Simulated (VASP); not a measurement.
Given:

```xyz
3
Lattice="2.1651 -3.7501 0.0000 2.1651 3.7501 0.0000 0.0000 0.0000 7.4082" Properties=species:S:1:pos:R:3 pbc="T T T"
Cd     2.1151    -3.7501     0.0000
I      2.1651     1.2501     1.7179
I      2.1651    -1.2501     5.6902
```

All values below come from PBE GGA, VASP's PBE PAW potentials (set 64) (plane waves; VASP). Numerical set-up: 480 eV cut-off, 6×6×4 Γ-centred mesh, Gaussian smearing of 0.050 eV, potentials Cd I.

Without a dispersion term in the relaxation, distances and binding between the weakly bound layers, chains or molecules are unreliable, and so is what depends on them.

Give the force on each atom (eV/Å).

```tsv
atom	Fx	Fy	Fz
Cd1	0.082	0.000	0.000
I2	-0.041	0.004	0.010
I3	-0.041	-0.004	-0.010
```

Give the stress tensor in GPa (positive for a compressed cell).

```
0.15  0.00  0.00
0.00  0.13  0.02
0.00  0.02  0.21
```
The pressure is its mean diagonal, 0.17 GPa.

The compound is CdI2 in the 1T layered structure. This cell was strained or had an atom moved on purpose.
